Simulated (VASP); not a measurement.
These are PBEsol GGA, VASP's PBE PAW potentials (set 64) (plane waves; VASP 6.6.1) values and carry that method's errors.

A VASP calculation is set up with these files.

### INCAR
```
ALGO = Normal
EDIFF = 1E-7
ENCUT = 520
GGA = PS
ISIF = 2
ISMEAR = -5
ISPIN = 2
LASPH = .TRUE.
LCHARG = .TRUE.
LEFG = .TRUE.
LMAXMIX = 4
LORBIT = 11
LREAL = .FALSE.
LWAVE = .FALSE.
MAGMOM = 2*2.9 2*-0.1
NEDOS = 601
NELM = 100
PREC = Accurate
SYSTEM = MnSb
```

**KPOINTS**
```
Automatic
0
Gamma
10 10 7
0 0 0
```

File POSCAR:
```
MnSb
3.9863030
  0.5000000478  -0.8660255052   0.0000000000
  0.5000000478   0.8660255052   0.0000000000
  0.0000000000   0.0000000000   1.3663234064
Mn Sb
2 2
Cartesian
  0.0000000000   0.0000000000   0.6831617032
  0.0000000000   0.0000000000   0.0000000000
  0.5000000478   0.2886757457   0.3415808516
  0.5000000478  -0.2886757457   1.0247425548
```

POTCAR, in this order: Mn_pv Sb (PBE.64 set). Program: vasp_std.

Output

**OUTCAR**
```
 ion  position               nearest neighbor table
   1  0.000  0.000  0.500-   3 2.67   4 2.67   4 2.67   3 2.67   4 2.67   3 2.67   2 2.72   2 2.72
  LATTYP: Found a hexagonal cell.
 ALAT       =     3.9863034453
 C/A-ratio  =     1.3663232538
 Subroutine PRICEL returns:
 Original cell was already a primitive cell.
 Subroutine GETGRP returns: Found 24 space group operations
The static configuration has the point symmetry D_3d.
 The point group associated with its full space group is D_6h.
The dynamic configuration has the point symmetry D_3d.
The overall configuration has the point symmetry D_3d.
 Subroutine INISYM returns: Found 24 space group operations
 Subroutine IBZKPT returns following result:
 Found     56 irreducible k-points:

 Following reciprocal coordinates:
            Coordinates               Weight
  0.000000  0.000000  0.000000      1.000000
  0.100000  0.000000  0.000000      6.000000
  0.200000  0.000000  0.000000      6.000000
  0.300000  0.000000  0.000000      6.000000
  0.400000  0.000000  0.000000      6.000000
  0.500000  0.000000  0.000000      3.000000
  0.100000  0.100000  0.000000      6.000000
...
```

**OSZICAR**
```
       N       E                     dE             d eps       ncg     rms          rms(c)
DAV:   1     0.319655454429E+03    0.31966E+03   -0.18997E+04  6216   0.146E+03
DAV:   2    -0.130670885665E+02   -0.33272E+03   -0.32213E+03  5739   0.404E+02
DAV:   3    -0.302773545467E+02   -0.17210E+02   -0.16649E+02  6759   0.100E+02
DAV:   4    -0.306490110148E+02   -0.37166E+00   -0.37054E+00  6199   0.145E+01
DAV:   5    -0.306564767587E+02   -0.74657E-02   -0.74632E-02  6656   0.238E+00    0.163E+01
DAV:   6    -0.318714668220E+02   -0.12150E+01   -0.37115E+01  6028   0.609E+01    0.193E+01
DAV:   7    -0.284678935364E+02    0.34036E+01   -0.15473E+01  5873   0.423E+01    0.613E+00
DAV:   8    -0.285134085610E+02   -0.45515E-01   -0.78468E-01  5861   0.480E+00    0.258E+00
DAV:   9    -0.284901979614E+02    0.23211E-01   -0.18150E-01  6019   0.372E+00    0.960E-01
DAV:  10    -0.284912552403E+02   -0.10573E-02   -0.11749E-02  6137   0.845E-01    0.611E-01
DAV:  11    -0.284910438606E+02    0.21138E-03   -0.84351E-04  6250   0.234E-01    0.335E-01
DAV:  12    -0.284910480372E+02   -0.41766E-05   -0.46327E-04  6475   0.189E-01    0.157E-01
DAV:  13    -0.284910376885E+02    0.10349E-04   -0.11428E-04  6306   0.826E-02    0.805E-02
DAV:  14    -0.284910282219E+02    0.94666E-05   -0.17866E-05  6221   0.334E-02    0.329E-02
DAV:  15    -0.284910275496E+02    0.67222E-06   -0.18992E-06  6336   0.133E-02    0.130E-02
DAV:  16    -0.284910256496E+02    0.19001E-05   -0.37747E-07  5632   0.430E-03    0.365E-03
DAV:  17    -0.284910267907E+02   -0.11411E-05   -0.67294E-08  2926   0.233E-03    0.159E-03
DAV:  18    -0.284910282656E+02   -0.14749E-05   -0.90415E-08  3037   0.237E-03    0.510E-04
DAV:  19    -0.284910282020E+02    0.63583E-07   -0.17350E-08  2875   0.901E-04
   1 F= -.28491028E+02 E0= -.28491028E+02  d E =0.000000E+00  mag=     5.7035
```

### OUTCAR
```
------------------------ aborting loop because EDIFF is reached ----------------------------------------
  FORCE on cell =-STRESS in cart. coord.  units (eV):
  Direction    XX          YY          ZZ          XY          YZ          ZX
  --------------------------------------------------------------------------------------
  Total        0.1040554      0.1040554      0.1689029     -0.0000000     -0.0000000      0.0000000
  in kB        2.2242316      2.2242317      3.6103759     -0.0000000     -0.0000000      0.0000000
  external PRESSURE =       2.6862797 kB  Pullay stress =       0.0000000 kB
  volume of cell :       74.95
      direct lattice vectors                 reciprocal lattice vectors
     1.993151691 -3.452240069  0.000000000     0.250858980 -0.144833497  0.000000000
     1.993151691  3.452240069  0.000000000     0.250858980  0.144833497  0.000000000
     0.000000000  0.000000000  5.446579094     0.000000000  0.000000000  0.183601483
 POSITION                                       TOTAL-FORCE (eV/Angst)
 -----------------------------------------------------------------------------------
      0.00000      0.00000      2.72329        -0.000000      0.000000      0.000000
      0.00000      0.00000      0.00000        -0.000000      0.000000      0.000000
      1.99315      1.15075      1.36164         0.000000      0.000000     -0.000000
      1.99315     -1.15075      4.08493        -0.000000     -0.000000     -0.000000
 -----------------------------------------------------------------------------------
    total drift:                                0.000000      0.000000      0.000000
  FREE ENERGIE OF THE ION-ELECTRON SYSTEM (eV)
  ---------------------------------------------------
  free  energy   TOTEN  =       -28.4910282020 eV

  energy  without entropy=      -28.4910282020  energy(sigma->0) =      -28.49102820

 total charge

# of ion       s       p       d       tot
------------------------------------------
    1        0.302   6.267   5.141  11.710
    2        0.302   6.267   5.141  11.710
    3        1.121   1.319   0.063   2.503
    4        1.121   1.319   0.063   2.503
--------------------------------------------------
tot          2.846  15.172  10.407  28.425

 magnetization (x)

# of ion       s       p       d       tot
------------------------------------------
    1        0.028   0.028   2.821   2.878
    2        0.028   0.028   2.821   2.878
    3       -0.006  -0.109   0.007  -0.109
    4       -0.006  -0.109   0.007  -0.109
--------------------------------------------------
tot          0.044  -0.162   5.656   5.538

 Electric field gradients after diagonalization (V/A^2)
 (convention: |V_zz| > |V_xx| > |V_yy|)
----------------------------------------------------------------------
 ion       V_xx      V_yy      V_zz     asymmetry (V_yy - V_xx)/ V_zz
----------------------------------------------------------------------
   1      27.766    27.753   -55.519       0.000
   2      27.766    27.753   -55.519       0.000
   3     -30.940   -30.939    61.879       0.000
   4     -30.940   -30.939    61.879       0.000
```
(Selected blocks of OUTCAR.)

For a metal the tetrahedron method with Blöchl corrections gives inexact stress and forces.

The compound is MnSb in the NiAs type structure. It was relaxed first, which changed the volume by -12 %.
